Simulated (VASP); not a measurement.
# MgO (Periclase): excitons from the Bethe-Salpeter equation, part 2 of 4

Aim: the optical spectrum of MgO (Periclase) with the electron-hole interaction. The cell is of the rock-salt type, one of the forms listed for this formula. The start is a cell from a database of measured crystal structures.

VASP 6.6.1, plane waves and PAW; the level of theory is named at each step.

So far. Step 2 (Ground state): The cell has a gap of 4.69 eV on mesh and path. Step 3 (Empty bands): WAVECAR now holds 48 bands for 8 electrons. Its independent-particle dielectric tensor has xx, yy, zz = 3.2, 3.2, 3.2 on this mesh, which isn't tested for convergence in mesh or bands and lacks local fields.

The database entry behind the starting cell differs from later determinations by our own check (about 0.1 % long), so it need not match the best structure at ambient conditions.

## 4. G0W0

This step: G0W0 on PBE; plane waves and PAW (Mg_GW, O_GW) (VASP 6.6.1).

One pass of GW corrects the levels to first order, with G and W from the starting orbitals. LWAVE keeps the quasiparticle levels in WAVECAR, and the W files hold the screened interaction for the next step.

INCAR

```
SYSTEM = MgO
PREC = Accurate
ENCUT = 440
ISMEAR = 0
SIGMA = 0.01
LREAL = .FALSE.
GGA = PE
NBANDS = 48
ALGO = EVGW0
NELMGW = 1
ENCUTGW = 100
NOMEGA = 48
PRECFOCK = Fast
NBANDSGW = 16
LWAVE = .TRUE.
LCHARG = .FALSE.
```

POSCAR

```
MgO
1.0
    0.0000000000      2.1085000000      2.1085000000
    2.1085000000      0.0000000000      2.1085000000
    2.1085000000      2.1085000000      0.0000000000
Mg O
1 1
Direct
    0.0000000000      0.0000000000      0.0000000000
    0.5000000000      0.5000000000      0.5000000000
```

KPOINTS

```
Automatic mesh
0
Gamma
8 8 8
0 0 0
```

Potentials, in the order of the species: Mg_GW and O_GW (PBE family, release 64).

Launch:

```console
> mpirun -np 8 vasp_std
```

Output:

```text
[banner, memory and clock lines left out]
running    8 mpi-ranks, on    1 nodes
 distrk:  each k-point on    8 cores,    1 groups
 distr:  one band on    1 cores,    8 groups

 POSCAR found type information on POSCAR MgO
 POSCAR found :  2 types and       2 ions
 [... a notice as in an earlier step ...]

|                                                                             |
|           W    W    AA    RRRRR   N    N  II  N    N   GGGG   !!!           |
|           W    W   A  A   R    R  NN   N  II  NN   N  G    G  !!!           |
|           W    W  A    A  R    R  N N  N  II  N N  N  G       !!!           |
|           W WW W  AAAAAA  RRRRR   N  N N  II  N  N N  G  GGG   !            |
|           WW  WW  A    A  R   R   N   NN  II  N   NN  G    G                |
|           W    W  A    A  R    R  N    N  II  N    N   GGGG   !!!           |
|                                                                             |
|     The default for ENCUTGWSOFT is different in this version of VASP.       |
|     please manually set ENCUTGWSOFT =100 in the INCAR file.                 |
|                                                                             |

 LDA part: xc-table for (Slater+PW92), standard interpolation
 found WAVECAR, reading the header
 POSCAR, INCAR and KPOINTS ok, starting setup
 FFT: planning ... GRIDC
 FFT: planning ... GRID_SOFT
 FFT: planning ... GRID
 reading WAVECAR
 the WAVECAR file was read successfully
 initial charge from wavefunction
 available memory per node:     75.26 GB, setting MAXMEM to     77063

 The Fermi energy was updated, please check that it is located mid-gap
 values below the HOMO (VB) or above the LUMO (CB) will cause erroneous energies
 E-fermi :   5.5035

 calculate exact exchange contribution
 the WAVEDER file was read successfully
energies w=
    0.000    0.000    0.805    0.000    1.608    0.000    2.403    0.000
    3.190    0.000    3.965    0.000    4.728    0.000    5.477    0.000
    6.212    0.000    6.934    0.000    7.643    0.000    8.340    0.000
    9.027    0.000    9.706    0.000   10.379    0.000   11.048    0.000
   11.716    0.000   12.385    0.000   13.059    0.000   13.740    0.000
   14.432    0.000   15.139    0.000   15.864    0.000   16.613    0.000
   17.391    0.000   18.203    0.000   19.056    0.000   19.960    0.000
   20.922    0.000   21.955    0.000   23.072    0.000   24.290    0.000
   25.630    0.000   27.119    0.000   28.790    0.000   30.687    0.000
   32.866    0.000   35.406    0.000   38.413    0.000   42.038    0.000
   46.502    0.000   52.140    0.000   59.490    0.000   69.465    0.000
   83.762    0.000  105.909    0.000  144.687    0.000  229.657    0.000
 responsefunction array rank=      56
 LDA part: xc-table for (Slater+PW92), standard interpolation

 min. memory requirement per mpi rank    144.8 MB, per node   1158.5 MB

 allocating   6 responsefunctions rank=    56
 shmem allocating  48 responsefunctions rank=    56
 response function shared by NCSHMEM nodes    1
 Doing            6  frequencies on each core in blocks of           48
NQ=   1    0.0000    0.0000    0.0000,
|.........|.........|.........|.........|.........|.........|.........|.........
 performed        224000 updates of chi_q(r,r)
 total number of BLAS operations          4.68 Gflops
NQ=   2    0.1250    0.0000    0.0000,
|.........|.........|.........|.........|.........|.........|.........|.........
 performed        723000 updates of chi_q(r,r)
 total number of BLAS operations         15.49 Gflops
NQ=   3    0.2500    0.0000    0.0000,
|.........|.........|.........|.........|.........|.........|.........|.........
 performed       1222000 updates of chi_q(r,r)
 total number of BLAS operations         23.95 Gflops
NQ=   4    0.3750    0.0000    0.0000,
|.........|.........|.........|.........|.........|.........|.........|.........
 performed       1721000 updates of chi_q(r,r)
 total number of BLAS operations         31.34 Gflops
NQ=   5    0.5000    0.0000    0.0000,
|.........|.........|.........|.........|.........|.........|.........|.........
 performed       2067000 updates of chi_q(r,r)
 total number of BLAS operations         35.77 Gflops
NQ=   6    0.1250    0.1250    0.0000,
|.........|.........|.........|.........|.........|.........|.........|.........
 performed       2497000 updates of chi_q(r,r)
 total number of BLAS operations         44.73 Gflops
NQ=   7    0.2500    0.1250    0.0000,
|.........|.........|.........|.........|.........|.........|.........|.........
 performed       3310000 updates of chi_q(r,r)
 total number of BLAS operations         59.10 Gflops
NQ=   8    0.3750    0.1250    0.0000,
|.........|.........|.........|.........|.........|.........|.........|.........
 performed       4123000 updates of chi_q(r,r)
 total number of BLAS operations         71.69 Gflops
NQ=   9    0.5000    0.1250    0.0000,
|.........|.........|.........|.........|.........|.........|.........|.........
 performed       4936000 updates of chi_q(r,r)
 total number of BLAS operations         82.62 Gflops
NQ=  10   -0.3750    0.1250    0.0000,
|.........|.........|.........|.........|.........|.........|.........|.........
 performed       5749000 updates of chi_q(r,r)
 total number of BLAS operations         94.10 Gflops
NQ=  11   -0.2500    0.1250    0.0000,
|.........|.........|.........|.........|.........|.........|.........|.........
 performed       6562000 updates of chi_q(r,r)
 total number of BLAS operations        106.12 Gflops
NQ=  12   -0.1250    0.1250    0.0000,
|.........|.........|.........|.........|.........|.........|.........|.........
 performed       7169000 updates of chi_q(r,r)
 total number of BLAS operations        115.11 Gflops
NQ=  13    0.2500    0.2500    0.0000,
|.........|.........|.........|.........|.........|.........|.........|.........
 performed       7599000 updates of chi_q(r,r)
 total number of BLAS operations        121.47 Gflops
NQ=  14    0.3750    0.2500    0.0000,
|.........|.........|.........|.........|.........|.........|.........|.........
 performed       8412000 updates of chi_q(r,r)
 total number of BLAS operations        135.24 Gflops
NQ=  15    0.5000    0.2500    0.0000,
|.........|.........|.........|.........|.........|.........|.........|.........
 performed       9225000 updates of chi_q(r,r)
 total number of BLAS operations        146.71 Gflops
NQ=  16   -0.3750    0.2500    0.0000,
|.........|.........|.........|.........|.........|.........|.........|.........
 performed      10038000 updates of chi_q(r,r)
 total number of BLAS operations        158.19 Gflops
NQ=  17   -0.2500    0.2500    0.0000,
|.........|.........|.........|.........|.........|.........|.........|.........
 performed      10645000 updates of chi_q(r,r)
 total number of BLAS operations        166.75 Gflops
NQ=  18    0.3750    0.3750    0.0000,
|.........|.........|.........|.........|.........|.........|.........|.........
 performed      11075000 updates of chi_q(r,r)
 total number of BLAS operations        173.42 Gflops
NQ=  19    0.5000    0.3750    0.0000,
|.........|.........|.........|.........|.........|.........|.........|.........
 performed      11888000 updates of chi_q(r,r)
 total number of BLAS operations        184.90 Gflops
NQ=  20   -0.3750    0.3750    0.0000,
|.........|.........|.........|.........|.........|.........|.........|.........
 performed      12495000 updates of chi_q(r,r)
 total number of BLAS operations        191.91 Gflops
NQ=  21    0.5000    0.5000    0.0000,
|.........|.........|.........|.........|.........|.........|.........|.........
 performed      12805000 updates of chi_q(r,r)
 total number of BLAS operations        195.89 Gflops
NQ=  22    0.3750    0.2500    0.1250,
|.........|.........|.........|.........|.........|.........|.........|.........
 performed      13627000 updates of chi_q(r,r)
 total number of BLAS operations        210.42 Gflops
NQ=  23    0.5000    0.2500    0.1250,
|.........|.........|.........|.........|.........|.........|.........|.........
 performed      14593000 updates of chi_q(r,r)
 total number of BLAS operations        224.72 Gflops
NQ=  24   -0.3750    0.2500    0.1250,
|.........|.........|.........|.........|.........|.........|.........|.........
 performed      15326000 updates of chi_q(r,r)
 total number of BLAS operations        234.11 Gflops
NQ=  25    0.5000    0.3750    0.1250,
|.........|.........|.........|.........|.........|.........|.........|.........
 performed      16148000 updates of chi_q(r,r)
 total number of BLAS operations        247.43 Gflops
NQ=  26   -0.3750    0.3750    0.1250,
|.........|.........|.........|.........|.........|.........|.........|.........
 performed      17114000 updates of chi_q(r,r)
 total number of BLAS operations        260.43 Gflops
NQ=  27   -0.2500    0.3750    0.1250,
|.........|.........|.........|.........|.........|.........|.........|.........
 performed      17837000 updates of chi_q(r,r)
 total number of BLAS operations        271.13 Gflops
NQ=  28   -0.3750    0.5000    0.1250,
|.........|.........|.........|.........|.........|.........|.........|.........
 performed      18444000 updates of chi_q(r,r)
 total number of BLAS operations        278.91 Gflops
NQ=  29   -0.2500    0.5000    0.2500,
|.........|.........|.........|.........|.........|.........|.........|.........
 performed      18876000 updates of chi_q(r,r)
 total number of BLAS operations        285.60 Gflops
 resolving degeneracies of screened two electron integrals

 calculate QP shifts <psi_nk| G(iteration)W_0 |psi_nk>: iteration 1
 writing wavefunctions
 entering main loop
```

The job ended after 42 s (8 MPI ranks of Intel Xeon 6975P-C (Granite Rapids), shared host; peak memory 1.6 GiB; 5.3 min of CPU time).

From OUTCAR (step 4):

```text
The static configuration has the point symmetry O_h .

 Found     29 irreducible k-points:

   k-points           NKPTS =     29   k-points in BZ     NKDIM =    512   number of bands    NBANDS=     48

   NELECT =       8.0000    total number of electrons

 E-fermi :   5.5035

 QP shifts <psi_nk| G(iteration)W_0 |psi_nk>: iteration 1
 for sc-GW calculations column KS-energies equals QP-energies in previous step
 and V_xc(KS)=  KS-energies - (<T + V_ion + V_H > + <T+V_H+V_ion>^1  + <V_x>^1)
 k-point   1 :       0.0000    0.0000    0.0000
  band No.  KS-energies  QP-energies   sigma(KS)   V_xc(KS)     V^pw_x(r,r')   Z            occupation Imag(sigma)
      1     -14.0913     -16.2307     -21.1469     -18.1270     -29.9071       0.7084       2.0000       1.1685
      2       3.1578       2.0503     -21.1264     -19.7196     -25.1865       0.7873       2.0000       0.0971
      3       3.1578       2.0503     -21.1264     -19.7196     -25.1865       0.7873       2.0000       0.0971
      4       3.1578       2.0503     -21.1264     -19.7196     -25.1865       0.7873       2.0000       0.0971
      5       7.8492       9.0734     -10.7078     -12.1595      -7.4765       0.8433       0.0000      -0.0649
      6      18.9458      20.2560      -7.4496      -9.0288      -3.0770       0.8297       0.0000      -0.1241
      7      18.9458      20.2560      -7.4496      -9.0288      -3.0770       0.8297       0.0000      -0.1241
      8      18.9458      20.2560      -7.4496      -9.0288      -3.0770       0.8297       0.0000      -0.1241
    ...

 k-point   2 :       0.1250    0.0000    0.0000
  band No.  KS-energies  QP-energies   sigma(KS)   V_xc(KS)     V^pw_x(r,r')   Z            occupation Imag(sigma)
      1     -13.9273     -16.0631     -21.2867     -18.2696     -30.0225       0.7079       2.0000       1.1490
      2       2.2092       0.9525     -19.8294     -18.2300     -23.7380       0.7857       2.0000       0.1015
      3       3.0588       1.9285     -21.0375     -19.6004     -25.1116       0.7865       2.0000       0.0980
      4       3.0588       1.9285     -21.0375     -19.6004     -25.1116       0.7865       2.0000       0.0980
      5       8.7655      10.1012     -11.5533     -13.1537      -8.4153       0.8347       0.0000      -0.0655
      6      17.2645      18.5085      -7.7730      -9.2814      -3.3967       0.8247       0.0000      -0.1226
      7      19.2999      20.6318      -7.5638      -9.1780      -3.1345       0.8251       0.0000      -0.1323
      8      19.2999      20.6318      -7.5638      -9.1780      -3.1345       0.8251       0.0000      -0.1323
    ...

 k-point   3 :       0.2500    0.0000    0.0000
  band No.  KS-energies  QP-energies   sigma(KS)   V_xc(KS)     V^pw_x(r,r')   Z            occupation Imag(sigma)
      1     -13.5070     -15.6465     -21.6821     -18.6748     -30.3593       0.7114       2.0000       1.1038
      2       0.5085      -1.0103     -18.4630     -16.5074     -22.5122       0.7766       2.0000       0.1236
      3       2.8225       1.6458     -20.8412     -19.3409     -24.9485       0.7844       2.0000       0.1004
      4       2.8225       1.6458     -20.8412     -19.3409     -24.9485       0.7844       2.0000       0.1004
      5      10.2137      11.6559     -11.2408     -12.9754      -7.8267       0.8315       0.0000      -0.0745
      6      15.7125      17.1793      -9.2630     -11.0574      -5.0244       0.8174       0.0000      -0.1131
      7      19.7661      21.1846      -7.6524      -9.3792      -3.1681       0.8215       0.0000      -0.1408
      8      19.7661      21.1846      -7.6524      -9.3792      -3.1681       0.8215       0.0000      -0.1408
    ...

[... 7 parts as in an earlier step ...]

[... 5 further parts left out ...]
```

This step gave:

- quasiparticle gap on the mesh: 7.023 eV
- smallest direct quasiparticle gap on the mesh: 7.023 eV
- gap of the starting orbitals on the mesh: 4.691 eV

GW takes the gap from 4.691 to 7.023 eV. The value holds for 48 bands, ENCUTGW = 100 eV and this mesh, and isn't shown to be converged in them.

(Continued in part 3 of 4.)

[Lines on the potential files, build, host, timing and source positions are cut from VASP's logs without a mark.]

[Logs are printed without paths, hosts, clocks, repeated set-up lines and the standing remarks that a program may print on its own settings, such as how far it seeks lower states.]

[Hosts, paths, dates, database ids (printed as entryN), source tags and the programs' standing remarks are cut or masked in the printed files.]

[Pressures printed for these runs are not shown converged in the cutoff: they can be off by several GPa and have the wrong sign.]

[In band tables of VASP the shares of atoms and orbitals are scaled to a sum of 1 inside the atoms' spheres.]
